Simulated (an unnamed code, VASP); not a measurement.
**C ((8,8) graphene nanotube bundle): VASP beside the unnamed code**

Aim: how closely do two programs agree when they are given the same cell, functional and k mesh? The cell is taken from a series of runs on this material, whose earlier steps may have relaxed, scaled, displaced or heated it; both programs get it as it stands.

Main program and level: unnamed code; plane waves, with VASP 6.6.1 beside it; PBEsol.

## (1) Set-up

The cell holds 192 atoms: 192 C. Its edges and angles: a = 14.150 Å, b = 14.150 Å, c = 14.760 Å, α = 90.0°, β = 90.0°, γ = 120.0°. It derives from C (graphene). As first built, before any earlier steps moved the atoms or strained the cell (in the runner's words): graphene sheet (a = 2.46 A) rolled into an (8,8) tube of diameter 10.85 A, 6 periods, hexagonal bundle with 3.3 A between walls; every coordinate displaced by a Gaussian of 0.05 A. The structure's axis is c.

## (2) VASP: single point, PBEsol

With cell and atoms fixed, the geometry can't cause a difference; cores, projectors, grids and the points listed under the comparison can.

Lines of VASP's logs that name or quote its potential files are left out.

The input, INCAR:

```
SYSTEM = C
PREC = Accurate
ENCUT = 520
EDIFF = 1E-06
NELM = 120
ISMEAR = 0
SIGMA = 0.05
LREAL = Auto
ALGO = Normal
GGA = PS
NBANDS = 518
LORBIT = 11
LWAVE = .FALSE.
LCHARG = .FALSE.
ISIF = 2
LASPH = .TRUE.
GGA_COMPAT = .FALSE.
EFERMI = MIDGAP
```

The input, POSCAR:

```
C
1.0
   14.1501500000      0.0000000000      0.0000000000
   -7.0750800000     12.2543900000      0.0000000000
    0.0000000000      0.0000000000     14.7600000000
C
192
Direct
    0.4117200000      0.0601900000      0.0842600000
    0.4243000000      0.1074000000      0.9933800000
    0.4503000000      0.2197200000      0.9983900000
    0.4363900000      0.2682400000      0.0793800000
    0.4071600000      0.3563800000      0.0873000000
    0.3826200000      0.3845400000      0.0019000000
    0.3131100000      0.4262000000      0.0053800000
    0.2757800000      0.4402700000      0.0836500000
    0.1648800000      0.4380700000      0.0881700000
    0.1104100000      0.4215900000      0.1668500000
    0.9957100000      0.3759800000      0.9981900000
    0.9378700000      0.3487000000      0.0854800000
    0.8269700000      0.2709300000      0.0854400000
    0.7807100000      0.2253600000      0.1619400000
    0.6947200000      0.1188400000      0.9975600000
    0.6470000000      0.0585800000      0.0836600000
    0.5890300000      0.9371300000      0.0832600000
    0.5793700000      0.8891500000      0.0045700000
    0.5657800000      0.7803000000      0.0040500000
    0.5637500000      0.7313200000      0.0846700000
    0.5933900000      0.6496800000      0.0793700000
    0.6166400000      0.6204900000      0.9973100000
    0.6927900000      0.5800600000      0.1731500000
    0.7302400000      0.5550700000      0.0815400000
    0.8347200000      0.5634600000      0.0847700000
    0.8911700000      0.5762600000      0.0003800000
    0.0029400000      0.6167800000      0.1669100000
    0.0619600000      0.6559300000      0.0834800000
    0.1737500000      0.7358500000      0.0828000000
    0.2213700000      0.7852800000      0.0031600000
[... 156 atom lines left out ...]
    0.0034700000      0.6228800000      0.0022900000
    0.0645100000      0.6592900000      0.9179900000
    0.1657400000      0.7318300000      0.9159200000
    0.2156000000      0.7764900000      0.8325100000
    0.3216900000      0.8854200000      0.9993700000
    0.3551200000      0.9418600000      0.9186400000
```

The input, KPOINTS:

```
Automatic mesh
0
Gamma
1 1 1
0 0 0
```

PAW data sets: C (PBE family, release 64).

Command:

```bash
export OMP_NUM_THREADS=3
mpirun -np 1 vasp_gam
```

Numbers of over 12 decimals in the logs are rounded to 6 here.

The log of the run:

```text
[banner, memory and clock lines left out]
running    1 mpi-ranks, on    1 nodes
[...]
Offloading initialized ...    1 GPUs detected
[...]
|                                                                             |
|               ----> ADVICE to this user running VASP <----                  |
|                                                                             |
|     You enforced a specific xc type in the INCAR file but a different       |
|     [... a line on the potential file left out ...]
|     I HOPE YOU KNOW WHAT YOU ARE DOING!                                     |
|                                                                             |

 LDA part: xc-table for (Slater+PW92), standard interpolation
 POSCAR, INCAR and KPOINTS ok, starting setup
[...]
entering main loop
       N       E                     dE             d eps       ncg     rms          rms(c)
DAV:   1     0.743011742850E+04    0.74301E+04   -0.40607E+05  1036   0.140E+03
DAV:   2    -0.929141751860E+03   -0.83593E+04   -0.79035E+04  1568   0.341E+02
DAV:   3    -0.189643452364E+04   -0.96729E+03   -0.95356E+03  1232   0.123E+02
DAV:   4    -0.193035395410E+04   -0.33919E+02   -0.33774E+02  1312   0.255E+01
[...]
DAV:  18    -0.180147193533E+04   -0.57620E-04   -0.32003E-06  1040   0.335E-03    0.254E-03
DAV:  19    -0.180147195594E+04   -0.20619E-04   -0.23314E-06   960   0.227E-03    0.942E-04
DAV:  20    -0.180147195631E+04   -0.36784E-06   -0.16773E-07   824   0.722E-04
   1 F= -.18014720E+04 E0= -.18014719E+04  d E =-.263119E-04
```

From OUTCAR (step 2):

```text
  FREE ENERGIE OF THE ION-ELECTRON SYSTEM (eV)
  ---------------------------------------------------
  free  energy   TOTEN  =     -1801.4719563120 eV

  energy  without entropy=    -1801.4719300001  energy(sigma->0) =    -1801.47194316
```

The run ends at a pressure of 5.01 GPa, with forces up to 20 eV/Å.

## (3) the unnamed code: single point, PBEsol

The unnamed code runs on its default PAW (the set named soft_2) files.

The same cell, functional, mesh and smearing now go to the unnamed code, which takes its cutoff from its data sets.

The input, input.yaml:

```yaml
crystal:
  lattice:
    - [14.15015, 0.0, 0.0]
    - [-7.07508, 12.25439, 0.0]
    - [0.0, 0.0, 14.76]
  atoms:
    - { symbol: C, position: [0.41172, 0.06019, 0.08426] }
    - { symbol: C, position: [0.4243, 0.1074, 0.99338] }
    - { symbol: C, position: [0.4503, 0.21972, 0.99839] }
    - { symbol: C, position: [0.43639, 0.26824, 0.07938] }
    - { symbol: C, position: [0.40716, 0.35638, 0.0873] }
    - { symbol: C, position: [0.38262, 0.38454, 0.0019] }
    - { symbol: C, position: [0.31311, 0.4262, 0.00538] }
    - { symbol: C, position: [0.27578, 0.44027, 0.08365] }
    - { symbol: C, position: [0.16488, 0.43807, 0.08817] }
    - { symbol: C, position: [0.11041, 0.42159, 0.16685] }
    - { symbol: C, position: [0.99571, 0.37598, 0.99819] }
    - { symbol: C, position: [0.93787, 0.3487, 0.08548] }
    - { symbol: C, position: [0.82697, 0.27093, 0.08544] }
    - { symbol: C, position: [0.78071, 0.22536, 0.16194] }
    - { symbol: C, position: [0.69472, 0.11884, 0.99756] }
    - { symbol: C, position: [0.647, 0.05858, 0.08366] }
    - { symbol: C, position: [0.58903, 0.93713, 0.08326] }
    - { symbol: C, position: [0.57937, 0.88915, 0.00457] }
    - { symbol: C, position: [0.56578, 0.7803, 0.00405] }
    - { symbol: C, position: [0.56375, 0.73132, 0.08467] }
    - { symbol: C, position: [0.59339, 0.64968, 0.07937] }
    - { symbol: C, position: [0.61664, 0.62049, 0.99731] }
    - { symbol: C, position: [0.69279, 0.58006, 0.17315] }
    - { symbol: C, position: [0.73024, 0.55507, 0.08154] }
    - { symbol: C, position: [0.83472, 0.56346, 0.08477] }
    - { symbol: C, position: [0.89117, 0.57626, 0.00038] }
    - { symbol: C, position: [0.00294, 0.61678, 0.16691] }
    - { symbol: C, position: [0.06196, 0.65593, 0.08348] }
    - { symbol: C, position: [0.17375, 0.73585, 0.0828] }
    - { symbol: C, position: [0.22137, 0.78528, 0.00316] }
[... 156 atom lines left out ...]
    - { symbol: C, position: [0.00347, 0.62288, 0.00229] }
    - { symbol: C, position: [0.06451, 0.65929, 0.91799] }
    - { symbol: C, position: [0.16574, 0.73183, 0.91592] }
    - { symbol: C, position: [0.2156, 0.77649, 0.83251] }
    - { symbol: C, position: [0.32169, 0.88542, 0.99937] }
    - { symbol: C, position: [0.35512, 0.94186, 0.91864] }
kpoints:
  mp_grid: { grid: [1, 1, 1] }
hamiltonian:
  xc: pbesol
scf:
  occupations: { method: gaussian, width: 0.05 }
output:
  forces: true
```

Command:

```bash
dft run input.yaml --threads 8 --pin off --max-ram 15872MiB --backend cpu --events-out ev --progress --plain --runs-dir out
```

The log of the run:

```text
Engine: dft, aarch64-unknown-linux-gnu
Pseudopotentials: kind: paw
Pseudopotential: C, paw, valence charge 4, recommended cutoff 420 eV (normal), C.paw
Functional definition: PBEsol
  exchange = pbesol_x
  correlation = pbesol_c
Crystal: 192 atoms, lattice volume = 2559.406 Å³
Basis set: ecut = 420 eV, 49963 PW (Γ), exchange–correlation on 192×192×200 points (8 copies of the dense FFT grid, shifted against one another)
Bands: 576, of which v1, the nominal top of the filled ones, is band 384 counted from 1 (383 counted from 0)
Symmetry: 1 space group operations
Space group: P1 (ITA 1), of the structure as read, at distance tolerance 1.4e-4 Å
k-points: 1
Non-local potential: C, projectors of the file, l = 0: 2, l = 1: 2, l = 2: 1
PAW form: soft (Blöchl's): semilocal exchange-correlation on the pseudo side does not see the compensation charge
PAW frozen core: C, regenerated for the run's functional, and the local potential with it (the file was generated under x = pbe(κ = 0.804, μ = 0.219515), c = pbe(β = 0.066725))
PAW one-centre angular grid: C, 110 points (default); XC on 64 Gauss nodes
Initial density: superposition of atomic densities (neutral atoms: chi_scale 0, normalization atom), corrected by the library's trained network
Initial wavefunctions: pseudopotential atomic-orbital guess
Functional: x = pbesol(κ = 0.804, μ = 0.123457), c = pbesol(β = 0.046)
SCF iter   1: F=—  HF=-47314.312289 eV  |F-HF|=—  |Δ(HF+E_count)|=         —  Δρ=4.96e-3  dr2=1.06e0  ethr=1.77e-3  ⟨swp⟩=7.0  Hψ=2895  notcnv=0  defer=159
preconditioner: auto → Resta (q_TF=auto, 2.232 Å⁻¹)  ε∞=2.8  [insulator: Δε(μ)=0.279 eV  Ē_g=14.984 eV  σ=0.050 eV  W_gap=1.00  n_scr=466 (ndim 8)  ℏωp=20.3 eV  f_vac=0.336  D(μ)=0.02/eV (n_scr^D=0)  ε∞_Penn≈2.8  vacuum switching on, ρ_ref=1.6e-2 e/Å³]
SCF iter   2: F=—  HF=-47314.193489 eV  |F-HF|=—  |Δ(HF+E_count)|=   1.19e-1  Δρ=2.11e-3  dr2=1.11e-1  ethr=1.38e-4  ⟨swp⟩=3.0  Hψ=921  notcnv=0  defer=182
SCF iter   3: F=—  HF=-47314.234625 eV  |F-HF|=—  |Δ(HF+E_count)|=   4.11e-2  Δρ=9.07e-4  dr2=5.39e-2  ethr=1.44e-5  ⟨swp⟩=2.0  Hψ=691  notcnv=0  defer=51
automatic band count: iteration 3 solves 445 bands in place of 576: the levels show a gap, and the empty bands left out lie too high to hold charge; the band table lists the bands solved (type scf.n_extra_bands for more)
SCF iter   4: F=—  HF=-47314.241333 eV  |F-HF|=—  |Δ(HF+E_count)|=   6.71e-3  Δρ=4.94e-4  dr2=1.79e-2  ethr=7.02e-6  ⟨swp⟩=2.0  Hψ=547  notcnv=0  defer=51
SCF iter   5: F=—  HF=-47314.244921 eV  |F-HF|=—  |Δ(HF+E_count)|=   3.59e-3  Δρ=2.01e-4  dr2=1.27e-3  ethr=2.33e-6  ⟨swp⟩=3.0  Hψ=760  notcnv=0  defer=51
SCF iter   6: F=—  HF=-47314.246877 eV  |F-HF|=—  |Δ(HF+E_count)|=   1.96e-3  Δρ=7.41e-5  dr2=3.60e-4  ethr=1.66e-7  ⟨swp⟩=2.0  Hψ=596  notcnv=0  defer=51
SCF iter   7: F=—  HF=-47314.247018 eV  |F-HF|=—  |Δ(HF+E_count)|=   1.41e-4  Δρ=3.69e-5  dr2=1.04e-4  ethr=4.69e-8  ⟨swp⟩=2.0  Hψ=614  notcnv=0  defer=51
SCF iter   8: F=—  HF=-47314.247060 eV  |F-HF|=—  |Δ(HF+E_count)|=   4.26e-5  Δρ=1.98e-5  dr2=3.14e-5  ethr=1.35e-8  ⟨swp⟩=3.0  Hψ=753  notcnv=0  defer=51
SCF iter   9: F=—  HF=-47314.247872 eV  |F-HF|=—  |Δ(HF+E_count)|=   8.12e-4  Δρ=6.91e-6  dr2=1.95e-6  ethr=4.09e-9  ⟨swp⟩=3.0  Hψ=672  notcnv=0  defer=51
SCF iter  10: F=—  HF=-47314.247873 eV  |F-HF|=—  |Δ(HF+E_count)|=   1.51e-6  Δρ=3.36e-6  dr2=6.75e-7  ethr=2.54e-10  ⟨swp⟩=3.0  Hψ=1010  notcnv=0  defer=51
SCF iter  11: F=-47314.247873 eV  HF=-47314.247873 eV  |F-HF|=3.25e-8  |Δ(HF+E_count)|=   6.56e-8  Δρ=1.77e-6  dr2=6.37e-8  ethr=1.30e-11  ⟨swp⟩=3.0  Hψ=1459  notcnv=0
SCF 1 converged in 11 iterations: F = -47314.247873 eV  dr2 = 6.37e-8
  greatest PAW one-centre occupation: 0.721 electrons in one spin orbital (limit 2), on the C atom at site 112 (counted from 0), in its partial waves of l = 0
SCF converged after 11 iterations
Free energy (F): -47314.247873 eV
Harris-Foulkes:  -47314.247873 eV  (|F-HF|=3.25e-8)
Internal energy: -47314.247846 eV  (E = F + TS)
E sigma→0 (E₀):  -47314.247860 eV
Entropy (-TS):   -0.000027 eV (-0.000 meV/atom)
Fermi energy:    3.147948 eV
--- Per-component energies (eV) ---
  E_band       = -4604.344714
  E_kinetic    = 17515.389602
  E_local      = -80851.508290  (includes V_loc(G=0)·N_el)
  E_nonlocal   = 5302.659962
  E_hartree    = 33071.016959
  E_xc         = -9147.737875
  E_vxc        = -11368.081961  (∫ρ·V_xc dr)
  E_paw        = -18340.921591  (= ΣΔE_a)
  E_vpaw       = -1344.830147  (= ΣTr[D̂ρ^β])
  E_aug_tail   = 0.001668  (compensation charges beyond the density's cutoff)
  E_ewald      = 5132.800420
  E_core_change = 4.051297  (= ΣΔE_core)
  E_smearing   = -0.000027  (= −TS)
  E_closure    = -0.000000  (closes the sum)
  Σ components = -47314.247873   (vs F -47314.247873, Δ=0.00e0)
--- Forces (eV/Å), atoms counted from 1 ---
  atom   1  C      0.07648957    -2.96217851    -1.72156430
[...]
atom  28  C     -0.41342588    -1.40114492     1.35853606
  atom  29  C     -1.23305104    -0.45817101     0.82761124
  atom  30  C      1.52302971    -0.59038855    -3.64571899
  atom  31  C     -0.73044217    -0.06470822     2.28530829
  atom  32  C      1.02393078     2.83314473     2.06285363
  atom  33  C     -0.26683120    -2.75297043     4.74934989
  atom  34  C     -0.81084767     3.33483629    -7.17693898
  atom  35  C      0.00195415     0.74720459     0.06899457
  atom  36  C     -2.03810926     2.35919896    -1.22916643
  atom  37  C      0.96952863    -0.56710995     1.59175710
  atom  38  C     -2.26202080     1.66911252    -0.70276452
  atom  39  C      0.57626749    -0.00828322     0.58046029
  atom  40  C      0.15018978    -0.72177967     0.69641221
  atom  41  C     -1.31088773     0.05005441     0.77878375
  atom  42  C     -0.23872079    -1.73068772    -1.07043727
  atom  43  C     -0.16298671    -1.20083618    -3.03558412
  atom  44  C      7.17508336     6.94002534     3.19538280
  atom  45  C    -10.68122549   -10.38866309    -0.55179214
  atom  46  C      4.18001584     5.61217923    -0.81531546
  atom  47  C     -0.13487503    -0.04790334    -1.31108088
  atom  48  C     -0.71015050     1.82536559    -1.59261497
  atom  49  C     -0.74426667     6.87789197    11.06392631
  atom  50  C      1.45502485    -8.56601660    -8.65552244
[...]
atom 185  C      3.58026310    -0.71170846     0.67603874
  atom 186  C     -0.22041614    -0.17273216     2.02492883
  atom 187  C      0.73168767     0.58101114    -1.51135144
  atom 188  C     -6.19333115    -6.12713154    -0.36361767
  atom 189  C      4.36982938     5.01717555     1.13475473
  atom 190  C      1.97934988     3.75626774    -2.13357428
  atom 191  C     -1.87330169    -1.14055302     0.31124879
  atom 192  C     -0.25610267     2.72135282    -2.32367732
  max |Σ_I F_I| component: 5.32e-5 eV/Å
```

Run time: 21 s. Hardware: 8 threads of Arm Neoverse V2, shared host; peak memory 3.7 GiB.

## (4) Differences

Known differences besides the potentials themselves: the cutoff is 420 eV in the unnamed code and 520 eV in VASP (PREC = Accurate, projectors in real space); the unnamed code makes its cores anew for this functional, VASP keeps those of its PBE data sets. Total energies have different zeros and are not compared.

Compared:

```csv
quantity,unnamed code,VASP,difference
gap on the k mesh (eV),0.276,0.277,-0.001
```

Forces on 7 of the 192 atoms, those with the largest forces and the largest differences (eV/Å; atoms numbered as in POSCAR):

| atom | unnamed code x, y, z | VASP x, y, z |
| --- | --- | --- |
| C2 | -0.659, 7.217, 10.021 | -0.653, 7.225, 10.066 |
| C45 | -10.681, -10.389, -0.552 | -10.743, -10.446, -0.532 |
| C49 | -0.744, 6.878, 11.064 | -0.758, 6.872, 11.097 |
| C50 | 1.455, -8.566, -8.656 | 1.452, -8.557, -8.686 |
| C161 | 1.776, -6.547, -9.391 | 1.780, -6.553, -9.457 |
| C164 | 13.692, -14.393, -1.534 | 13.808, -14.472, -1.544 |
| C165 | -12.844, 11.110, 0.962 | -12.943, 11.190, 0.955 |

The forces differ by 18 meV/Å r.m.s., which is 0.5 % of the r.m.s. force of 3.355 eV/Å (both taken over all components). A gap on the mesh is an upper bound, since the band edges may lie between its points. Where the cell holds vacuum, a pressure given here is an average over it and none of the material.

## (5) Summary of results

```
r.m.s. force difference (single point, PBEsol) : 0.53 % of the r.m.s. force
```

What this shows: The r.m.s. force difference is 0.53 % of the r.m.s. force (single point, PBEsol), within the 3 % picked in this series as the mark of a large difference. How closely two codes agree says nothing of how well the functional describes the real material.

[Lines on the potential files, build, host, timing and source positions are cut from VASP's logs without a mark.]

[Logs are printed without paths, hosts, clocks, repeated set-up lines and the standing remarks that a program may print on its own settings, such as how far it seeks lower states.]

[Hosts, paths, dates, database ids (printed as entryN), source tags and the programs' standing remarks are cut or masked in the printed files.]

[VASP runs that did not converge can be left out without a line of their own.]
